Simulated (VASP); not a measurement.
# Which magnetic order does MnF2 take?, part 4 of 5

Aim: compare collinear orders of MnF2. The start is a cell from a database of measured crystal structures.

VASP 6.6.1, plane waves and PAW; the level of theory is named at each step.

Still holding for the runs below: The magnetic state follows from one typed start and may not be the lowest.

So far, largest spin moment in the PAW sphere (μB): step 2 (magnetic order, 6 atoms, start order ferro, PBE, DFT+U, from parallel moments) 4.69; step 4 (magnetic order, 12 atoms, start order antiferro q=(1/2,1/2,1/2)) 4.68; step 5 (magnetic order, 12 atoms, start order antiferro q=(0,1/2,0)) 4.68; step 6 (magnetic order, 12 atoms, start order antiferro q=(0,1/2,1/2)) 4.68; step 7 (magnetic order, 12 atoms, start order antiferro q=(0,0,1/2)) 4.68.

### Step 8. Spin-orbit coupling, axis [0.0, 0.0, 1.0]

This step: PBE, DFT+U (Mn d 4 eV), spin-orbit coupling, spin-polarised from an antiferromagnetic start; plane waves and PAW (Mn_pv, F) (VASP 6.6.1).

System of this step: MnF2. The structure is tetragonal, space group P4_2/mnm (No. 136). The conventional cell has a = 4.874 Å, b = 4.874 Å, c = 3.311 Å, α = 90.00°, β = 90.00°, γ = 90.00°. Nearest to Mn lie 6 F at 2.10 to 2.13 Å. Nearest to F lie 3 Mn at 2.10 to 2.13 Å. Farther neighbours and most contacts between anions are not listed.

SAXIS turns the moments; symmetry is off, so that every direction uses the same k-points.

File INCAR:

```
SYSTEM = MnF2
PREC = Accurate
ENCUT = 480
EDIFF = 1E-07
NELM = 150
ISMEAR = -1
SIGMA = 0.02
LREAL = .FALSE.
ALGO = Normal
GGA = PE
LNONCOLLINEAR = .TRUE.
MAGMOM = 0 0 4.671 0 0 -4.671 0 0 -0.018 0 0 0.018 0 0 -0.018 0 0 0.018
NBANDS = 66
GGA_COMPAT = .FALSE.
LASPH = .TRUE.
LSORBIT = .TRUE.
LORBMOM = .TRUE.
ISYM = -1
LDAU = .TRUE.
LDAUTYPE = 2
LDAUL = 2 -1
LDAUU = 4 0
LDAUJ = 0 0
LDAUPRINT = 1
LMAXMIX = 4
LORBIT = 11
LWAVE = .FALSE.
LCHARG = .FALSE.
KPAR = 4
AMIX = 0.2
BMIX = 1E-04
AMIX_MAG = 0.8
BMIX_MAG = 1E-04
SAXIS = 0 0 1
ISIF = 0
```

File POSCAR:

```
MnF2
1.0
    4.8738000000      0.0000000000      0.0000000000
    0.0000000000      4.8738000000      0.0000000000
    0.0000000000      0.0000000000      3.3107000000
Mn F
2 4
Direct
    0.0000000000      0.0000000000      0.0000000000
    0.5000000000      0.5000000000      0.5000000000
    0.3053000000      0.3053000000      0.0000000000
    0.1947000000      0.8053000000      0.5000000000
    0.6947000000      0.6947000000      0.0000000000
    0.8053000000      0.1947000000      0.5000000000
```

File KPOINTS:

```
Automatic mesh
0
Gamma
4 4 8
0 0 0
```

PAW data sets: Mn_pv and F (PBE family, release 64).

On the command line:

```sh
$ mpirun -np 4 vasp_ncl
```

What it wrote:

```text
[... set-up lines as in an earlier step ...]
 entering main loop
       N       E                     dE             d eps       ncg     rms          rms(c)
DAV:   1     0.758320834166E+03    0.75832E+03   -0.29074E+04 17632   0.177E+03
DAV:   2     0.555549907473E+02   -0.70277E+03   -0.64655E+03 18020   0.539E+02
DAV:   3    -0.351083907405E+02   -0.90663E+02   -0.89083E+02 18824   0.204E+02
DAV:   4    -0.384523896116E+02   -0.33440E+01   -0.33235E+01 20022   0.380E+01
DAV:   5    -0.385088429623E+02   -0.56453E-01   -0.56399E-01 19234   0.571E+00    0.211E+01
DAV:   6    -0.384450728944E+02    0.63770E-01   -0.74785E+00 19892   0.209E+01    0.168E+01
DAV:   7    -0.378461177891E+02    0.59896E+00   -0.65159E+00 21524   0.195E+01    0.138E+01
DAV:   8    -0.375804241505E+02    0.26569E+00   -0.23341E+00 21028   0.218E+01    0.654E+00
DAV:   9    -0.378533489501E+02   -0.27292E+00   -0.29717E-01 19962   0.718E+00    0.282E+00
DAV:  10    -0.378735394223E+02   -0.20190E-01   -0.43199E-01 22754   0.671E+00    0.113E+00
DAV:  11    -0.378771390096E+02   -0.35996E-02   -0.79851E-02 17688   0.263E+00    0.694E-01
DAV:  12    -0.378795349241E+02   -0.23959E-02   -0.26196E-03 19686   0.411E-01    0.842E-01
DAV:  13    -0.378775017198E+02    0.20332E-02   -0.53877E-02 18314   0.152E+00    0.354E-01
DAV:  14    -0.378782957345E+02   -0.79401E-03   -0.47557E-03 17502   0.514E-01    0.451E-01
DAV:  15    -0.378770014614E+02    0.12943E-02   -0.35363E-03 17166   0.370E-01    0.357E-01
DAV:  16    -0.378758925590E+02    0.11089E-02   -0.58856E-03 17438   0.459E-01    0.158E-01
DAV:  17    -0.378759434957E+02   -0.50937E-04   -0.23712E-03 17244   0.285E-01    0.951E-02
DAV:  18    -0.378759741742E+02   -0.30678E-04   -0.78750E-04 17186   0.169E-01    0.859E-02
DAV:  19    -0.378759152851E+02    0.58889E-04   -0.42005E-04 17136   0.134E-01    0.661E-02
DAV:  20    -0.378758754331E+02    0.39852E-04   -0.21830E-04 17160   0.998E-02    0.440E-02
DAV:  21    -0.378758690381E+02    0.63950E-05   -0.10939E-04 17842   0.742E-02    0.323E-02
DAV:  22    -0.378758634971E+02    0.55410E-05   -0.75597E-05 17178   0.600E-02    0.265E-02
DAV:  23    -0.378758605887E+02    0.29084E-05   -0.37843E-05 18142   0.455E-02    0.219E-02
DAV:  24    -0.378758597695E+02    0.81918E-06   -0.42490E-05 17494   0.523E-02    0.159E-02
DAV:  25    -0.378758566859E+02    0.30836E-05   -0.36540E-05 17180   0.483E-02    0.788E-03
DAV:  26    -0.378758560491E+02    0.63683E-06   -0.16355E-05 17224   0.328E-02    0.432E-03
DAV:  27    -0.378758559438E+02    0.10533E-06   -0.10288E-05 16294   0.251E-02    0.405E-03
DAV:  28    -0.378758556885E+02    0.25524E-06   -0.75343E-06 17322   0.225E-02    0.325E-03
DAV:  29    -0.378758554968E+02    0.19176E-06   -0.30338E-06 16520   0.154E-02    0.203E-03
DAV:  30    -0.378758554686E+02    0.28143E-07   -0.16998E-06 16642   0.106E-02    0.149E-03
DAV:  31    -0.378758554363E+02    0.32347E-07   -0.91122E-07 16198   0.802E-03
   1 F= -.37875855E+02 E0= -.37875855E+02  d E =-.379291E-13  mag=     0.0007    -0.0004    -0.0000
```

It took 4.8 min on 4 MPI ranks of Intel Xeon Platinum 8559C (Emerald Rapids), shared host; peak memory 3.4 GiB.

From OUTCAR (step 8):

```text
   k-points           NKPTS =    128   k-points in BZ     NKDIM =    128   number of bands    NBANDS=     66

   NELECT =      54.0000    total number of electrons

atom =   1  type =  1  l = 2

 onsite density matrix

spin component  1

  0.9703 -0.0000 -0.0189  0.0000  0.0000     -0.0000  0.0000  0.0000  0.0000  0.0002
 -0.0000  0.9650 -0.0000 -0.0166  0.0000     -0.0000 -0.0000  0.0000  0.0001  0.0000
 -0.0189 -0.0000  0.9594  0.0000  0.0000     -0.0000 -0.0000 -0.0000 -0.0000  0.0000
  0.0000 -0.0166  0.0000  0.9650 -0.0000     -0.0000 -0.0001  0.0000  0.0000 -0.0000
  0.0000  0.0000  0.0000 -0.0000  0.9485     -0.0002 -0.0000 -0.0000  0.0000  0.0000

spin component  2

  0.0000  0.0050  0.0000 -0.0015  0.0000      0.0000  0.0014  0.0000 -0.0050 -0.0000
 -0.0050  0.0000  0.0013  0.0000 -0.0004      0.0015  0.0000 -0.0083 -0.0000 -0.0043
  0.0000  0.0014  0.0000 -0.0087  0.0000      0.0000  0.0087  0.0000 -0.0014 -0.0000
 -0.0015 -0.0000  0.0083  0.0000 -0.0043      0.0050  0.0000 -0.0013  0.0000 -0.0004
 -0.0000 -0.0005 -0.0000  0.0055  0.0000      0.0000  0.0055 -0.0000 -0.0005  0.0000

spin component  3

  0.0000 -0.0050  0.0000 -0.0015 -0.0000     -0.0000 -0.0015 -0.0000 -0.0050 -0.0000
  0.0050  0.0000  0.0014 -0.0000 -0.0005     -0.0014 -0.0000 -0.0087 -0.0000 -0.0055
  0.0000  0.0013  0.0000  0.0083 -0.0000     -0.0000  0.0083 -0.0000  0.0013  0.0000
 -0.0015  0.0000 -0.0087  0.0000  0.0055      0.0050  0.0000  0.0014 -0.0000  0.0005
  0.0000 -0.0004  0.0000 -0.0043  0.0000      0.0000  0.0043  0.0000  0.0004 -0.0000

spin component  4

  0.0452  0.0000 -0.0251 -0.0000 -0.0000      0.0000 -0.0000  0.0000 -0.0000 -0.0003
  0.0000  0.0373  0.0000 -0.0215 -0.0000      0.0000 -0.0000 -0.0000 -0.0002 -0.0000
 -0.0251  0.0000  0.0319 -0.0000  0.0000     -0.0000  0.0000  0.0000  0.0000  0.0001
 -0.0000 -0.0215 -0.0000  0.0373  0.0000      0.0000  0.0002 -0.0000  0.0000  0.0000
 -0.0000 -0.0000  0.0000  0.0000  0.0136      0.0003  0.0000 -0.0001 -0.0000 -0.0000

 occupancies and eigenvectors

  o =  0.0124  v =  0.0000  0.0072  0.0000 -0.0091  0.0000 -0.5484  0.0000 -0.7143  0.0000 -0.0065      0.0000  0.0055 -0.0000 -0.0002  0.0000  0.2645 -0.0000  0.3445 -0.0000 -0.0136
  o =  0.0135  v =  0.0000  0.0057  0.0000 -0.0025  0.0000 -0.0049 -0.0000 -0.0140 -0.0000  0.3438      0.0000 -0.0015  0.0000 -0.0053 -0.0001  0.0018 -0.0000  0.0052 -0.0000  0.9389
  o =  0.0156  v = -0.0066  0.0000  0.0100  0.0000 -0.0000 -0.0000 -0.5016 -0.0000 -0.4983 -0.0000      0.0000  0.0000 -0.0000  0.0000 -0.0050 -0.0000 -0.4983 -0.0000 -0.5016 -0.0000
  o =  0.0587  v =  0.0040 -0.0000  0.0079  0.0000  0.0000 -0.0000  0.4983  0.0000 -0.5016  0.0000      0.0000  0.0000 -0.0000 -0.0000  0.0043  0.0000 -0.5016 -0.0000  0.4984  0.0000
  o =  0.0645  v = -0.0000 -0.0013  0.0000 -0.0028  0.0000  0.7231  0.0000 -0.5549 -0.0000 -0.0020      0.0000  0.0057  0.0000  0.0052  0.0000 -0.3263 -0.0000  0.2504  0.0000 -0.0045
  o =  0.9453  v = -0.6015  0.0000 -0.7974  0.0000  0.0000 -0.0000  0.0021 -0.0000 -0.0064  0.0000      0.0000  0.0000  0.0000  0.0000  0.0476  0.0000 -0.0064  0.0000  0.0021  0.0000
  o =  0.9485  v =  0.0000  0.6264  0.0000  0.6286 -0.0001  0.0013  0.0000 -0.0024  0.0000  0.0051      0.0000  0.3280  0.0000  0.3237  0.0000  0.0040  0.0000 -0.0077  0.0000 -0.0016
  o =  0.9486  v =  0.0243 -0.0001  0.0413 -0.0001  0.0002 -0.0000 -0.0048  0.0000  0.0000  0.0000      0.0000  0.0000 -0.0000  0.0000  0.9988 -0.0000  0.0000 -0.0000 -0.0048  0.0000
  o =  0.9819  v =  0.0000 -0.7007 -0.0000  0.7001  0.0000 -0.0040 -0.0000 -0.0063  0.0000  0.0049      0.0000  0.0941  0.0000 -0.0989  0.0000  0.0052  0.0000  0.0083 -0.0000  0.0037
  o =  0.9846  v = -0.7985 -0.0000  0.6019  0.0000  0.0000 -0.0000  0.0049  0.0000  0.0064  0.0000      0.0000  0.0000 -0.0000 -0.0000 -0.0054  0.0000  0.0064 -0.0000  0.0049  0.0000

atom =   2  type =  1  l = 2

 onsite density matrix

spin component  1

[...]
E-fermi :   2.0079

 k-point     1 :       0.0000    0.0000    0.0000
  band No.  band energies     occupation
    ...
     50      -0.0221      1.00000
     51       0.9766      1.00000
     52       0.9768      1.00000
     53       1.4062      1.00000
     54       1.4062      1.00000
     55       5.0067      0.00000
     56       5.0068      0.00000
     57       6.9704      0.00000
     58       6.9704      0.00000
     59       7.5650      0.00000
    ...

 k-point     2 :       0.2500    0.0000    0.0000
  band No.  band energies     occupation
    ...
     50       0.0188      1.00000
     51       1.1408      1.00000
     52       1.1410      1.00000
     53       1.4247      1.00000
     54       1.4247      1.00000
     55       5.6913      0.00000
     56       5.6914      0.00000
     57       7.0034      0.00000
     58       7.0035      0.00000
     59       7.5549      0.00000
    ...

 POSITION                                       TOTAL-FORCE (eV/Angst)
 -----------------------------------------------------------------------------------
      0.00000      0.00000      0.00000        -0.000005      0.000001      0.000000
      2.43690      2.43690      1.65535        -0.000004     -0.000006      0.000001
      1.48797      1.48797      0.00000        -0.051829     -0.051828     -0.000001
      0.94893      3.92487      1.65535         0.051837     -0.051841      0.000001
      3.38583      3.38583      0.00000         0.051838      0.051840     -0.000000
      3.92487      0.94893      1.65535        -0.051837      0.051834     -0.000001
 -----------------------------------------------------------------------------------
    total drift:                                0.000017      0.000013      0.000000

  FREE ENERGIE OF THE ION-ELECTRON SYSTEM (eV)
  ---------------------------------------------------
  free  energy   TOTEN  =       -37.8758554363 eV

  energy  without entropy=      -37.8758554363  energy(sigma->0) =      -37.87585544

 orbital moment (x)

 # of ion     p       d       tot
 ----------------------------------------
  1        -0.000   0.000   0.000
  2         0.000   0.000   0.000
  3        -0.000   0.000  -0.000
  4        -0.000   0.000  -0.000
  5        -0.000   0.000  -0.000
  6        -0.000   0.000  -0.000
 ----------------------------------------
           -0.000   0.000  -0.000

 orbital moment (y)

 # of ion     p       d       tot
 ----------------------------------------
  1         0.000  -0.000  -0.000
  2         0.000  -0.000  -0.000
  3        -0.000   0.000  -0.000
  4        -0.000   0.000  -0.000
  5         0.000   0.000   0.000
  6         0.000   0.000   0.000
 ----------------------------------------
            0.000  -0.000  -0.000

 orbital moment (z)

 # of ion     p       d       tot
 ----------------------------------------
  1        -0.000   0.000   0.000
  2         0.000  -0.000  -0.000
  3        -0.000   0.000  -0.000
  4         0.000   0.000   0.000
  5        -0.000   0.000  -0.000
  6         0.000   0.000   0.000
 ----------------------------------------
            0.000   0.000   0.000

 Spin-Orbit-Coupling matrix elements
 Ion:    1  E_soc:     -0.0270945
 Ion:    2  E_soc:     -0.0270944
 Ion:    3  E_soc:     -0.0003578
 Ion:    4  E_soc:     -0.0003578
 Ion:    5  E_soc:     -0.0003578
 Ion:    6  E_soc:     -0.0003578

 magnetization (x)
# of ion       s       p       d       tot
------------------------------------------
    1        0.000   0.000   0.000   0.000
    2        0.000   0.000   0.000   0.000
    3        0.000  -0.000   0.000  -0.000
    4        0.000   0.000   0.000   0.000
    5       -0.000   0.000   0.000   0.000
    6       -0.000   0.000   0.000   0.000
--------------------------------------------------
tot         -0.000   0.000   0.001   0.001

 magnetization (y)
# of ion       s       p       d       tot
------------------------------------------
    1       -0.000  -0.000  -0.000  -0.000
    2       -0.000  -0.000  -0.000  -0.000
    3        0.000  -0.000   0.000  -0.000
    4       -0.000   0.000   0.000   0.000
    5        0.000  -0.000   0.000  -0.000
    6       -0.000   0.000   0.000   0.000
--------------------------------------------------
tot         -0.000  -0.000  -0.000  -0.000

 magnetization (z)
# of ion       s       p       d       tot
------------------------------------------
    1        0.019   0.018   4.633   4.670
    2       -0.019  -0.018  -4.633  -4.670
    3       -0.002  -0.016   0.000  -0.018
    4        0.002   0.016   0.000   0.018
    5       -0.002  -0.016   0.000  -0.018
    6        0.002   0.016   0.000   0.018
--------------------------------------------------
tot          0.000  -0.000  -0.000  -0.000

[... 4 parts as in an earlier step ...]

[... 8 further parts left out ...]
```

A gap read on the k-mesh alone can miss the band edges.

Numbers from this step:

| Quantity | Value |
| --- | --- |
| electronic cycles | 31 |
| electrons | 54 |
| free energy (TOTEN) | -37.88 eV |
| Fermi energy | 2.008 eV |
| moment of the cell, from the last line of the log | 7.38e-4, -3.82e-4, 0 μB |
| gap on the k-mesh | 3.564 eV |
| least direct gap on the k-mesh | 3.601 eV |

The orbital moment vanishes on all atoms.

On-site spin-orbit energy by atom:

```
atom  on-site spin-orbit energy (eV)
 Mn1                         -0.0271
 Mn2                         -0.0271
  F3                         -0.0004
  F4                         -0.0004
  F5                         -0.0004
  F6                         -0.0004
```

Force by atom:

```
atom  x (eV/Å)  y (eV/Å)  z (eV/Å)    size
 Mn1    0.0000    0.0000    0.0000  0.0000
 Mn2    0.0000    0.0000    0.0000  0.0000
  F3   -0.0518   -0.0518    0.0000  0.0733
  F4    0.0518   -0.0518    0.0000  0.0733
  F5    0.0518    0.0518    0.0000  0.0733
  F6   -0.0518    0.0518    0.0000  0.0733
```

Spin moments are printed in the frame of SAXIS, so no table in Cartesian axes is made from them.

Energy at zero smearing: -37.87586 eV.

(Part 4 of 5 ends here.)

[Lines on the potential files, build, host, timing and source positions are cut from VASP's logs without a mark.]

[Logs are printed without paths, hosts, clocks, repeated set-up lines and the standing remarks that a program may print on its own settings, such as how far it seeks lower states.]

[Hosts, paths, dates, database ids (printed as entryN), source tags and the programs' standing remarks are cut or masked in the printed files.]

[Runs that stopped without an error message from VASP are left out.]

[In band tables of VASP the shares of atoms and orbitals are scaled to a sum of 1 inside the atoms' spheres.]
